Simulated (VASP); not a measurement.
Output of a VASP run:

**OSZICAR**
```
...
       N       E                     dE             d eps       ncg     rms          rms(c)
DAV:   1    -0.194696579037E+02   -0.11906E-01   -0.92483E-01   896   0.725E+00    0.634E-01
DAV:   2    -0.194601693197E+02    0.94886E-02   -0.65661E-02  1080   0.158E+00    0.326E-01
DAV:   3    -0.194586372941E+02    0.15320E-02   -0.38615E-03  1128   0.412E-01    0.151E-01
DAV:   4    -0.194581898254E+02    0.44747E-03   -0.13973E-03  1192   0.273E-01    0.396E-02
DAV:   5    -0.194581939729E+02   -0.41475E-05   -0.11564E-04  1016   0.728E-02    0.190E-02
DAV:   6    -0.194581949116E+02   -0.93874E-06   -0.73896E-06  1336   0.174E-02
   9 F= -.17260276E+02 E0= -.17259799E+02  d E =-.451545E-01
       N       E                     dE             d eps       ncg     rms          rms(c)
DAV:   1    -0.196908755611E+02   -0.23268E+00   -0.14515E+01   912   0.339E+01    0.508E+00
DAV:   2    -0.193867937562E+02    0.30408E+00   -0.11791E+00   936   0.930E+00    0.184E+00
DAV:   3    -0.193276601537E+02    0.59134E-01   -0.21853E-01  1360   0.319E+00    0.622E-01
DAV:   4    -0.193283417581E+02   -0.68160E-03   -0.18383E-02  1408   0.861E-01    0.477E-01
DAV:   5    -0.193313069196E+02   -0.29652E-02   -0.10492E-02  1528   0.596E-01    0.116E-01
DAV:   6    -0.193313717153E+02   -0.64796E-04   -0.56312E-04  1104   0.179E-01    0.465E-02
DAV:   7    -0.193313975107E+02   -0.25795E-04   -0.54387E-05  1208   0.659E-02    0.105E-02
DAV:   8    -0.193313978521E+02   -0.34144E-06   -0.82321E-06  1184   0.207E-02
  10 F= -.17231665E+02 E0= -.17231393E+02  d E =0.286111E-01
       N       E                     dE             d eps       ncg     rms          rms(c)
DAV:   1    -0.196400007712E+02   -0.30860E+00   -0.79465E+00   912   0.248E+01    0.367E+00
DAV:   2    -0.194743789409E+02    0.16562E+00   -0.93285E-01   968   0.776E+00    0.135E+00
DAV:   3    -0.194384078896E+02    0.35971E-01   -0.97363E-02  1232   0.193E+00    0.458E-01
DAV:   4    -0.194348077853E+02    0.36001E-02   -0.34316E-02  1392   0.118E+00    0.376E-01
DAV:   5    -0.194361379512E+02   -0.13302E-02   -0.16156E-03  1280   0.277E-01    0.182E-01
DAV:   6    -0.194367438749E+02   -0.60592E-03   -0.26225E-03  1448   0.275E-01    0.347E-02
DAV:   7    -0.194367443640E+02   -0.48905E-06   -0.69138E-05  1072   0.597E-02    0.193E-02
DAV:   8    -0.194367440095E+02    0.35444E-06   -0.58032E-06  1072   0.232E-02
  11 F= -.17264494E+02 E0= -.17264117E+02  d E =-.421828E-02
       N       E                     dE             d eps       ncg     rms          rms(c)
DAV:   1    -0.194359276033E+02    0.81676E-03   -0.10429E-03   912   0.285E-01    0.416E-02
DAV:   2    -0.194359048800E+02    0.22723E-04   -0.10374E-04   968   0.842E-02    0.152E-02
DAV:   3    -0.194359002652E+02    0.46148E-05   -0.13595E-05  1320   0.238E-02    0.495E-03
DAV:   4    -0.194359003539E+02   -0.88747E-07   -0.22829E-06   784   0.108E-02
  12 F= -.17264497E+02 E0= -.17264123E+02  d E =-.422141E-02
       N       E                     dE             d eps       ncg     rms          rms(c)
DAV:   1    -0.194353799766E+02    0.52029E-03   -0.39442E-04   896   0.177E-01    0.259E-02
DAV:   2    -0.194353712176E+02    0.87590E-05   -0.37840E-05  1032   0.509E-02    0.935E-03
DAV:   3    -0.194353694965E+02    0.17210E-05   -0.51203E-06  1104   0.146E-02    0.307E-03
DAV:   4    -0.194353696251E+02   -0.12859E-06   -0.84896E-07   464   0.767E-03
  13 F= -.17264496E+02 E0= -.17264124E+02  d E =-.422018E-02
```

**OUTCAR**
```
------------------------ aborting loop because EDIFF is reached ----------------------------------------
  FORCE on cell =-STRESS in cart. coord.  units (eV):
  Direction    XX          YY          ZZ          XY          YZ          ZX
  --------------------------------------------------------------------------------------
  Total        2.1854939      2.1854946      2.1755805      0.0000000      0.0000000      0.0000000
  in kB       50.3367434     50.3367575     50.1084155      0.0000000      0.0000000      0.0000000
  external PRESSURE =       0.2606388 kB  Pullay stress =      50.0000000 kB
  volume of cell :       69.56
      direct lattice vectors                 reciprocal lattice vectors
     1.848723336 -3.202083197 -0.000000000     0.270456910 -0.156148348 -0.000000000
     1.848723336  3.202083197  0.000000000     0.270456910  0.156148348 -0.000000000
     0.000000000  0.000000000  5.875442030    -0.000000000 -0.000000000  0.170199960
  FREE ENERGIE OF THE ION-ELECTRON SYSTEM (eV)
  ---------------------------------------------------
  free  energy   TOTEN  =       -19.4353696251 eV

  energy  without entropy=      -19.4346251657  energy(sigma->0) =      -19.43499740
  enthalpy is  TOTEN    =       -17.2644962210 eV   P V=        2.1708734041

 reached required accuracy - stopping structural energy minimisation
```
(Selected blocks of OUTCAR.)

### POSCAR
```
ZrSe2
1
    1.8997302495    -3.2904295457     0.0000000000
    1.8997302495     3.2904295457     0.0000000000
    0.0000000000     0.0000000000     6.7038627633
Zr Se
1 2
Direct
  0.0000000000   0.0000000000   0.0000000000
  0.3333330000   0.6666670000   0.2363280382
  0.6666670000   0.3333330000   0.7636719618
```

Question: Reconstruct the remaining input files.

Answer: Several could match; the one computed here: the input of the run itself, PBE GGA, plane waves, VASP's PBE PAW potentials (set 64).

### KPOINTS
```
Automatic mesh
0
gamma
  7 7 4
0 0 0
```

**INCAR**
```
PSTRESS  =  50
SIGMA  =  0.05   ! width (eV)
GGA  =  PE   ! PBE
ISMEAR  =  0   ! Gaussian
PREC  =  Accurate
NSW  =  40   ! most ionic steps
SYSTEM  =  ZrSe2
LASPH  =  T
ISIF  =  3   ! ions, shape and volume
LMAXMIX  =  4   ! l cut-off of mixed one-centre charges
EDIFF  =  1E-6
ENCUT  =  500   ! plane-wave cut-off (eV)
EDIFFG  =  -0.02   ! ionic stop
LWAVE  =  F
ALGO  =  Normal   ! blocked Davidson
LREAL  =  F   ! projection in real space or not
IBRION  =  2   ! conjugate gradients
LCHARG  =  F
NELM  =  100
```

POTCAR, in this order: Zr_sv Se (PBE.64 set). Program: vasp_std.

Energy and stress use the plane-wave basis of the starting cell. Without a dispersion term in the relaxation, distances and binding between the weakly bound layers, chains or molecules are unreliable, and so is what depends on them.

The compound is ZrSe2 in the 1T layered structure. This run relaxes it under an external pressure of 5 GPa. Symmetry was kept, so distortions that lower it aren't found.
